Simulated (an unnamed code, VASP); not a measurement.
# Li in two plane-wave programs, part 2 of 2

Wanted: the spread between two codes on one cell, functional and k mesh. The structure shown is the end of the unnamed-code relaxation below.

VASP 6.6.1 and the unnamed code.

So far: Starting point; the unnamed code: relaxation, PBE; VASP: single point, PBE, pair 1; Comparison.

## 6. VASP: single point, PBE, pair 2

Level of this step: PBE; plane waves and PAW (Li_sv) (VASP).

The same cell, functional, mesh and smearing now go to VASP, with its own data sets.

Contents of INCAR:

```
SYSTEM = Li
PREC = Accurate
ENCUT = 650
EDIFF = 1E-06
NELM = 120
ISMEAR = 1
SIGMA = 0.2
LREAL = .FALSE.
ALGO = Normal
GGA = PE
NBANDS = 10
LORBIT = 11
LWAVE = .FALSE.
LCHARG = .FALSE.
ISIF = 2
LDIPOL = .TRUE.
IDIPOL = 3
DIPOL = 0.5 0.5 0.266
LVHAR = .TRUE.
LASPH = .TRUE.
GGA_COMPAT = .FALSE.
NELMDL = -8
KPAR = 2
```

Contents of POSCAR:

```
Li
1.0
    1.6343058381      2.5576591677      0.0000000000
   -1.6343058381      2.5576591677      0.0000000000
    0.0000000000      0.0000000000     33.6711858045
Li
3
Direct
    0.0000000000      0.0000000000      0.1961065820
    0.5000000000      0.5000000000      0.2663346950
    0.0000000000      0.0000000000      0.3365628080
```

Contents of KPOINTS:

```
Automatic mesh
0
Gamma
16 16 1
0 0 0
```

PAW data sets: Li_sv (PBE family, release 64).

Started as:

```console
$ mpirun -np 2 vasp_std
```

Numbers of over 12 decimals in the logs are rounded to 6 here.

The log of the run:

```text
[... set-up lines as in an earlier step ...]
 entering main loop
       N       E                     dE             d eps       ncg     rms          rms(c)
DAV:   1     0.240224480968E+02    0.24022E+02   -0.51918E+03  1508   0.713E+02
DAV:   2     0.272666817950E+01   -0.21296E+02   -0.20210E+02  2136   0.126E+02
DAV:   3    -0.479766342874E+01   -0.75243E+01   -0.74918E+01  2790   0.509E+01
DAV:   4    -0.584190252732E+01   -0.10442E+01   -0.10418E+01  2162   0.274E+01
[...]
DAV:  21    -0.520046460918E+01   -0.66893E-05   -0.26993E-07  1658   0.138E-03    0.205E-04
DAV:  22    -0.520046673061E+01   -0.21214E-05   -0.58623E-08  1786   0.947E-04    0.187E-04
DAV:  23    -0.520046737542E+01   -0.64480E-06   -0.27947E-08  1668   0.469E-04
   1 F= -.52004674E+01 E0= -.52004737E+01  d E =0.189860E-04
```

OUTCAR, selected parts (step 6):

```text
  Total       -0.0667192     -0.0627297     -0.0734879      0.0000000      0.0000000      0.0000000
  in kB       -0.3797493     -0.3570421     -0.4182750      0.0000000      0.0000000      0.0000000
  external PRESSURE =      -0.3850221 kB  Pullay stress =       0.0000000 kB

 POSITION                                       TOTAL-FORCE (eV/Angst)
 -----------------------------------------------------------------------------------
      0.00000      0.00000      6.60314         0.000000     -0.000000     -0.001732
      0.00000      2.55766      8.96781         0.000000      0.000000      0.000000
      0.00000      0.00000     11.33247         0.000000      0.000000      0.001732
 -----------------------------------------------------------------------------------
    total drift:                               -0.000000      0.000000      0.000104

  FREE ENERGIE OF THE ION-ELECTRON SYSTEM (eV)
  ---------------------------------------------------
  free  energy   TOTEN  =        -5.2004673754 eV

  energy  without entropy=       -5.2004863614  energy(sigma->0) =       -5.20047370

[... 3 further parts left out ...]
[key lines of the parts left out:]
E-fermi :  -2.3961
```

The run ends at a pressure of -0.04 GPa, with forces up to 0.0017 eV/Å.

## 7. Side by side

Where the cell holds vacuum, a pressure given here is an average over it and none of the material.

## 8. The unnamed code: relaxation, PBE

This run makes the geometry at which the two programs are then compared.

The structure compared here is the end of the unnamed-code relaxation.

Contents of input.yaml:

```yaml
crystal:
  lattice:
    - [1.6343058381, 2.5576591677, 0.0]
    - [-1.6343058381, 2.5576591677, 0.0]
    - [0.0, 0.0, 33.6711858045]
  atoms:
    - { symbol: Li, position: [0.0312786008, 0.0312786008, 0.196106582] }
    - { symbol: Li, position: [0.4374427985, 0.4374427985, 0.266334695] }
    - { symbol: Li, position: [0.0312786008, 0.0312786008, 0.336562808] }
  periodic: [true, true, false]
kpoints:
  mp_grid: { grid: [16, 16, 1] }
hamiltonian:
  xc: pbe
  pseudopotentials: { kind: paw, paw: { folder: soft_1 } }
scf:
  occupations: { method: methfessel_paxton, width: 0.2 }
output:
  forces: true
  stress: true
  eigenvalues: true
  write_density: true
  write_potential: true
  elf: true
  volumetric_format: npy
relax:
  adjacent_minimum: "off"
  f_tol: 0.002
  max_steps: 120
  cell: { stress_2d_tol: 0.005 }
```

Started as:

```console
$ dft run input.yaml --threads 4 --pin off --max-ram 16384MiB --backend cpu --events-out ev --progress --plain --runs-dir out
```

The log of the run:

```text
[...]
Crystal: 3 atoms, lattice volume = 281.491 Å³
Basis set: ecut = 420 eV, 5449 PW (Γ), exchange–correlation on 48×48×480 points (8 copies of the dense FFT grid, shifted against one another)
Bands: 9, of which v1, the nominal top of the filled ones, is band 5 counted from 1 (4 counted from 0)
Symmetry: 4 space group operations
[...]
k-points: 73 of 256 (time reversal used)
[...]
--- Relaxed structure (9 steps of the walk, 8 accepted, 1 SCFs on fresh bases) ---
[...]
cell:  # Å, volume = 281.1086 Å³
    - [1.552605, 2.688591, 0]
    - [-1.552605, 2.688591, 0]
    - [0, 0, 33.6711858045]
  atoms:
    - { symbol: Li, position: [0.055564, 0.055564, 0.196085] }
    - { symbol: Li, position: [0.388871, 0.388871, 0.266334695] }
    - { symbol: Li, position: [0.055564, 0.055564, 0.336584] }
[key lines of the parts left out:]
SCF converged after 7 iterations
Free energy (F): -613.562654 eV
Fermi energy:    -3.339186 eV
P = ½ c Tr σ = 0.0003 N/m
```

Run time: 57 s. Hardware: 4 threads of Arm Neoverse V1, shared host; peak memory 0.65 GiB.

## 9. VASP: single point, PBE, pair 3

The same cell, functional, mesh and smearing now go to VASP, with its own data sets.

INCAR is that of step 6.

Contents of POSCAR:

```
Li
1.0
    1.5526050536      2.6885907510      0.0000000000
   -1.5526050536      2.6885907510      0.0000000000
    0.0000000000      0.0000000000     33.6711858045
Li
3
Direct
    0.0555644784      0.0555644784      0.1960849595
    0.3888710433      0.3888710433      0.2663346950
    0.0555644784      0.0555644784      0.3365844305
```

KPOINTS is that of step 6.

Started as:

```console
$ mpirun -np 2 vasp_std
```

The log of the run:

```text
[... set-up lines as in an earlier step ...]
 entering main loop
       N       E                     dE             d eps       ncg     rms          rms(c)
DAV:   1     0.247256455842E+02    0.24726E+02   -0.51180E+03  1500   0.707E+02
DAV:   2     0.304487652437E+01   -0.21681E+02   -0.20577E+02  2086   0.128E+02
DAV:   3    -0.480753093695E+01   -0.78524E+01   -0.78099E+01  2836   0.506E+01
DAV:   4    -0.584199972889E+01   -0.10345E+01   -0.10327E+01  2184   0.289E+01
[...]
DAV:  21    -0.521487224354E+01   -0.30670E-05   -0.26360E-07  1816   0.111E-03    0.238E-04
DAV:  22    -0.521487429570E+01   -0.20522E-05   -0.63156E-08  1722   0.781E-04    0.201E-04
DAV:  23    -0.521487435029E+01   -0.54585E-07   -0.77609E-09  1590   0.321E-04
   1 F= -.52148744E+01 E0= -.52147668E+01  d E =-.322787E-03
```

Hardware: 2 MPI ranks of Intel Xeon 6975P-C (Granite Rapids), shared host.

Parts of OUTCAR (step 9):

```text
  Total       -0.0672384     -0.0654658     -0.0727546      0.0000000      0.0000000      0.0000000
  in kB       -0.3832249     -0.3731223     -0.4146648      0.0000000      0.0000000      0.0000000
  external PRESSURE =      -0.3903373 kB  Pullay stress =       0.0000000 kB

 POSITION                                       TOTAL-FORCE (eV/Angst)
 -----------------------------------------------------------------------------------
      0.00000      0.29878      6.60241         0.000000      0.000183     -0.002523
      0.00000      2.09103      8.96781         0.000000     -0.000366      0.000000
      0.00000      0.29878     11.33320         0.000000      0.000183      0.002523
 -----------------------------------------------------------------------------------
    total drift:                                0.000000      0.000323      0.000101

  FREE ENERGIE OF THE ION-ELECTRON SYSTEM (eV)
  ---------------------------------------------------
  free  energy   TOTEN  =        -5.2148743503 eV

  energy  without entropy=       -5.2145515630  energy(sigma->0) =       -5.21476675

[... 1 part as in an earlier step ...]

[... 2 further parts left out ...]
[key lines of the parts left out:]
E-fermi :  -2.3980
```

The run ends at a pressure of -0.04 GPa, with forces up to 0.0025 eV/Å.

## 10. Comparison

The largest component of a force difference here is 3 meV/Å. Where the cell holds vacuum, a pressure given here is an average over it and none of the material.

## 11. Results

| Property | Result |
| --- | --- |
| r.m.s. force difference (single point, PBE, pair 1) | 0.87 meV/Å |
| r.m.s. force difference (single point, PBE, pair 2) | 0.82 meV/Å |
| r.m.s. force difference (single point, PBE, pair 3) | 1.2 meV/Å |

**Reading.** The r.m.s. force difference is 1.2 meV/Å (single point, PBE, pair 3), within the 12 meV/Å picked in this series as the mark of a large difference. Such differences can come from data sets, numerical settings and the points named under the comparisons, not from the functional's error against experiment.

[Lines on the potential files, build, host, timing and source positions are cut from VASP's logs without a mark.]

[Logs are printed without paths, hosts, clocks, repeated set-up lines and the standing remarks that a program may print on its own settings, such as how far it seeks lower states.]

[Hosts, paths, dates, database ids (printed as entryN), source tags and the programs' standing remarks are cut or masked in the printed files.]

[VASP runs that did not converge can be left out without a line of their own.]
